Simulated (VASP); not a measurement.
# LaP (CsCl type) (Pm-3m) in VASP: further runs

LaP (CsCl type) is run at these levels: PBE; tasks: single point.

All numbers are computed with VASP 6.6.1; they aren't measurements. Logs are shortened: lines on timing, memory, paths and dates and some standing lists are left out, and cuts for length are marked.

### 1 The cell of the first run

It takes space group Pm-3m (No. 221, cubic). Conventional cell: a = 2.683 Å, b = 2.683 Å, c = 2.683 Å, α = 90.00°, β = 90.00°, γ = 90.00°. Within 3.1 Å of La (site symmetry m-3m) lie 8 P at 2.32 Å and 6 La at 2.68 Å. P (site symmetry m-3m) has 8 La at 2.32 Å and 6 P at 2.68 Å within 3.1 Å.

### 2 Single point, PBE (9.65 Å³/atom)

Input file INCAR:

```
SYSTEM = LaP
ALGO = Normal ; EDIFF = 1E-6
ENCUT = 500 ; GGA = PE
GGA_COMPAT = .False. ; ISIF = 2
ISMEAR = -1 ; LASPH = .True.
LCHARG = .False. ; LMAXMIX = 6
LREAL = .False. ; LWAVE = .False.
NBANDS = 15 ; NELM = 200
PREC = Accurate ; SIGMA = 0.08
```

Input file KPOINTS:

```
k-points
0
Gamma
  11 11 11
  0 0 0
```

Input file POSCAR:

```
LaP
1.0
    2.6827718833      0.0000000000      0.0000000000
    0.0000000000      2.6827718833      0.0000000000
    0.0000000000      0.0000000000      2.6827718833
La P
1 1
Direct
    0.0000000000      0.0000000000      0.0000000000
    0.5000000000      0.5000000000      0.5000000000
```

Potentials or basis: VASP PAW PBE potentials, release 64 (La, P).

Launch:

```console
$ cat potpaw_PBE.64/La/POTCAR potpaw_PBE.64/P/POTCAR > POTCAR
$ mpirun -np 1 vasp_std > vasp.out
```

OUTCAR:

```text
SYSTEM = LaP
   EDIFF = 1E-6
   ENCUT = 500
   GGA = PE
   ISIF = 2
   ISMEAR = -1
   LASPH = .True.
   LREAL = .False.
   NELM = 200
   PREC = Accurate

 ion  position               nearest neighbor table
   1  0.000  0.000  0.000-   2 2.32   2 2.32   2 2.32   2 2.32   2 2.32   2 2.32   2 2.32   2 2.32

   2  0.500  0.500  0.500-   1 2.32   1 2.32   1 2.32   1 2.32   1 2.32   1 2.32   1 2.32   1 2.32

  LATTYP: Found a simple cubic cell.
 ALAT       =     2.6827718833

  Lattice vectors:

 A1 = (   2.6827718833,   0.0000000000,   0.0000000000)
 A2 = (   0.0000000000,   2.6827718833,   0.0000000000)
 A3 = (   0.0000000000,   0.0000000000,   2.6827718833)

Analysis of symmetry for initial positions (statically):
=====================================================================
 Subroutine PRICEL returns:
 Original cell was already a primitive cell.

 Routine SETGRP: Setting up the symmetry group for a
 simple cubic supercell.

 Subroutine GETGRP returns: Found 48 space group operations
 (whereof 48 operations were pure point group operations)
 out of a pool of 48 trial point group operations.

The static configuration has the point symmetry O_h .

Analysis of symmetry for dynamics (positions and initial velocities):
=====================================================================
 Subroutine PRICEL returns:
 Original cell was already a primitive cell.

 Routine SETGRP: Setting up the symmetry group for a
 simple cubic supercell.

 Subroutine GETGRP returns: Found 48 space group operations
 (whereof 48 operations were pure point group operations)
 out of a pool of 48 trial point group operations.

The dynamic configuration has the point symmetry O_h .

 Subroutine INISYM returns: Found 48 space group operations
 (whereof 48 operations are pure point group operations),
 and found     1 'primitive' translations

----------------------------------------------------------------------------------------

                                     Primitive cell

  volume of cell :      19.3086

  direct lattice vectors                    reciprocal lattice vectors
     2.682771883  0.000000000  0.000000000     0.372748800  0.000000000  0.000000000
     0.000000000  2.682771883  0.000000000     0.000000000  0.372748800  0.000000000
     0.000000000  0.000000000  2.682771883     0.000000000  0.000000000  0.372748800

  length of vectors
     2.682771883  2.682771883  2.682771883     0.372748800  0.372748800  0.372748800

  position of ions in fractional coordinates (direct lattice)
     0.000000000  0.000000000  0.000000000
     0.500000000  0.500000000  0.500000000

  ion indices of the primitive-cell ions
   primitive index   ion index
                 1           1
                 2           2

----------------------------------------------------------------------------------------

 KPOINTS: k-points

Automatic generation of k-mesh.
 Grid dimensions read from file:
 generate k-points for:   11   11   11

 Generating k-lattice:

  Cartesian coordinates                     Fractional coordinates (reciprocal lattice)
     0.033886255  0.000000000  0.000000000     0.090909091  0.000000000  0.000000000
     0.000000000  0.033886255  0.000000000     0.000000000  0.090909091  0.000000000
     0.000000000  0.000000000  0.033886255     0.000000000  0.000000000  0.090909091

  Length of vectors
     0.033886255  0.033886255  0.033886255

  Shift w.r.t. Gamma in fractional coordinates (k-lattice)
     0.000000000  0.000000000  0.000000000

 Subroutine IBZKPT returns following result:
 ===========================================

 Found     56 irreducible k-points:

 Following reciprocal coordinates:
            Coordinates               Weight
  0.000000  0.000000  0.000000      1.000000
  0.090909  0.000000  0.000000      6.000000
  0.181818  0.000000  0.000000      6.000000
  0.272727  0.000000  0.000000      6.000000
  0.363636  0.000000  0.000000      6.000000
  0.454545  0.000000  0.000000      6.000000
[... 16 lines left out ...]
  0.181818  0.090909  0.090909     24.000000
  0.272727  0.090909  0.090909     24.000000
 [... further k-points ...]
   k-points           NKPTS =     56   k-points in BZ     NKDIM =     56   number of bands    NBANDS=     15
   number of dos      NEDOS =    301   number of ions     NIONS =      2
   total plane-waves  NPLWV =   8000
   dimension x,y,z NGX =    20 NGY =   20 NGZ =   20
   dimension x,y,z NGXF=    40 NGYF=   40 NGZF=   40
   ions per type =               1   1
   NGX,Y,Z   is equivalent  to a cutoff of  12.39, 12.39, 12.39 a.u.
   NGXF,Y,Z  is equivalent  to a cutoff of  24.79, 24.79, 24.79 a.u.
 SYSTEM =  LaP
   PREC   = accura    normal or accurate (medium, high low for compatibility)
   ISTART =      0    job   : 0-new  1-cont  2-samecut
   ICHARG =      2    charge: 1-file 2-atom 10-const
   ISPIN  =      1    spin polarized calculation?
   LNONCOLLINEAR =      F non collinear calculations
   LSORBIT =      F    spin-orbit coupling
   LASPH  =      T    aspherical Exc in radial PAW
   ENCUT  =  500.0 eV  36.75 Ry    6.06 a.u.   4.89  4.89  4.89*2*pi/ulx,y,z
   NELM   =    200;   NELMIN=  2; NELMDL= -5     # of ELM steps
   EDIFF  = 0.1E-05   stopping-criterion for ELM
   LREAL  =      F    real-space projection
   EDIFFG = 0.1E-04   stopping-criterion for IOM
   NSW    =      0    number of steps for IOM
   IBRION =     -1    ionic relax: 0-MD 1-quasi-New 2-CG
   NFREE  =      0    steps in history (QN), initial steepest desc. (CG)
   ISIF   =      2    stress and relaxation
   ISYM   =      2    0-nonsym 1-usesym 2-fastsym
   POTIM  = 0.5000    time-step for ionic-motion
   TEBEG  =    0.0;   TEEND  =   0.0 temperature during run
   PSTRESS=    0.0 pullay stress
   NELECT =      16.0000    total number of electrons
   NUPDOWN=      -1.0000    fix difference up-down
   EMIN   =  10.00;   EMAX   =-10.00  energy-range for DOS
   EFERMI =   0.00;   METHOD = LEGACY
   ISMEAR =    -1;   SIGMA  =   0.08  broadening in eV -4-tet -1-fermi 0-gaus
   EFERMI_NEDOS =   21; number of points for ismear=-14 and -15
   IALGO  =     38    algorithm
   IMIX   =      4    mixing-type and parameters
     AMIX     =   0.40;   BMIX     =  1.00
     AMIX_MAG =   1.60;   BMIX_MAG =  1.00
  volume/ion in A,a.u.               =       9.65        65.15
  Fermi-wavevector in a.u.,A,eV,Ry     =   1.537675  2.905783 32.170198  2.364443
  Thomas-Fermi vector in A             =   2.644150
   LORBIT       =      0    0 simple, 1 ext, 2 COOP (PROOUT), +10 PAW based schemes
   GGA     = PE    functional components
   LHFCALC =     F    Hartree Fock is set to
   AEXX    =    0.0000 exact exchange contribution
   IVDW    =     0    specifies the selected vdW correction
   LEPSILON=     F    determine dielectric tensor
   LRPA    =     F    only Hartree local field effects (RPA)
 non-spin polarized calculation
  energy-cutoff  :      500.00
  volume of cell :       19.31
 maximum number of plane-waves:       503
 NGX is ok and might be reduce to    20
   NGX =  9   NGY =  9   NGZ =  9

 number of electron      15.9999995 magnetization

 Free energy of the ion-electron system (eV)
  ---------------------------------------------------
  ext. energy  EPLUGINS =         0.00000000
  ---------------------------------------------------
  free energy    TOTEN  =         2.40104649 eV

  energy without entropy =        2.42276893  energy(sigma->0) =        2.41190771

 E-fermi :  23.6850     XC(G=0): -15.0142

 val. band max:       23.6793127055   @ k =   0.3636   0.1818   0.1818
 cond. band min:      23.7236427796   @ k =   0.3636   0.1818   0.0909
 fundamental gap:      0.0443300741
 Fermi energy:        23.6850410351

 k-point     1 :       0.0000    0.0000    0.0000
  band No.  band energies     occupation
      1     -11.3738      2.00000
      2       9.0967      2.00000
      3       9.0967      2.00000
      4       9.0967      2.00000
      5      13.4546      2.00000
      6      18.0624      2.00000
      7      18.0624      2.00000
      8      26.9192      0.00000
      9      26.9192      0.00000
     10      26.9192      0.00000
     11      27.6356      0.00000
     12      27.6356      0.00000
     13      27.6356      0.00000
     14      29.6326      0.00000
     15      32.0778      0.00000

 k-point     2 :       0.0909    0.0000    0.0000
  band No.  band energies     occupation
      1     -11.2471      2.00000
      2       7.7108      2.00000
      3       9.2149      2.00000
      4       9.2149      2.00000
      5      14.1778      2.00000
      6      18.1979      2.00000
      7      19.1134      2.00000
      8      26.3575      0.00000
      9      26.3839      0.00000
     10      26.3839      0.00000
     11      27.3669      0.00000
     12      27.5979      0.00000
     13      27.5979      0.00000
     14      29.4048      0.00000
     15      31.2825      0.00000

 k-point     3 :       0.1818    0.0000    0.0000
  band No.  band energies     occupation
      1     -10.8815      2.00000
      2       5.2684      2.00000
      3       9.5518      2.00000
      4       9.5518      2.00000
      5      15.0908      2.00000
      6      18.6021      2.00000
      7      21.7294      2.00000
      8      24.8863      0.00000
      9      24.8863      0.00000
     10      25.0191      0.00000
     11      26.5917      0.00000
     12      27.7134      0.00000
     13      27.7134      0.00000
     14      28.9641      0.00000
     15      30.7642      0.00000
[... 343 lines left out ...]
 k-point    23 :       0.1818    0.0909    0.0909
  band No.  band energies     occupation
      1     -10.6302      2.00000
      2       5.5045      2.00000
      3       8.2215      2.00000
      4       8.5656      2.00000
      5      16.7066      2.00000
      6      19.9740      2.00000
      7      21.7603      2.00000
      8      23.1728      1.99669
      9      23.6148      1.41258
     10      25.2446      0.00000
     11      27.6137      0.00000
     12      27.6408      0.00000
     13      27.9438      0.00000
     14      28.8685      0.00000
     15      30.6813      0.00000

 k-point    24 :       0.2727    0.0909    0.0909
  band No.  band energies     occupation
      1     -10.0813      2.00000
      2       3.1859      2.00000
      3       8.7620      2.00000
      4       9.0900      2.00000
      5      17.2838      2.00000
      6      20.2019      2.00000
      7      20.9273      2.00000
      8      22.1281      2.00000
      9      24.8855      0.00000
     10      25.4277      0.00000
     11      26.8664      0.00000
     12      27.2180      0.00000
     13      28.1818      0.00000
     14      28.5517      0.00000
     15      30.4556      0.00000

 [... further k-points ...]

------------------------ aborting loop because EDIFF is reached ----------------------------------------

  FORCE on cell =-STRESS in cart. coord.  units (eV):
  Direction    XX          YY          ZZ          XY          YZ          ZX
  --------------------------------------------------------------------------------------
  -------------------------------------------------------------------------------------
  Total       39.9659924     39.9659924     39.9659924      0.0000000      0.0000000      0.0000000
  in kB     3316.2704849   3316.2704849   3316.2704849      0.0000000      0.0000000      0.0000000
  external PRESSURE =    3316.2704849 kB  Pullay stress =       0.0000000 kB

 VOLUME and BASIS-vectors are now :
 -----------------------------------------------------------------------------
  energy-cutoff  :      500.00
  volume of cell :       19.31
      direct lattice vectors                 reciprocal lattice vectors
     2.682771883  0.000000000  0.000000000     0.372748800  0.000000000  0.000000000
     0.000000000  2.682771883  0.000000000     0.000000000  0.372748800  0.000000000
     0.000000000  0.000000000  2.682771883     0.000000000  0.000000000  0.372748800

 POSITION                                       TOTAL-FORCE (eV/Angst)
 -----------------------------------------------------------------------------------
      0.00000      0.00000      0.00000         0.000000      0.000000      0.000000
      1.34139      1.34139      1.34139         0.000000      0.000000      0.000000
 -----------------------------------------------------------------------------------
    total drift:                               -0.000000      0.000000      0.000000

  FREE ENERGIE OF THE ION-ELECTRON SYSTEM (eV)
  ---------------------------------------------------
  free  energy   TOTEN  =         2.4010464907 eV

  energy  without entropy=        2.4227689264  energy(sigma->0) =        2.41190771
```

Run time: 19 s. Hardware: 1 thread of Intel Xeon 8259CL, shared host; peak memory 0.15 GiB.

Results:

```yaml
Free_energy: 2.4010 eV
Pressure: 331.6 GPa
Band_gap_on_the_k_mesh: zero (bands 8 and 9 overlap by 5.63 eV)
```

Caveat: the cell stands under pressure; spin-orbit coupling is left out, which moves the levels of the heavy elements.

(Part 1 of 3 ends here.)
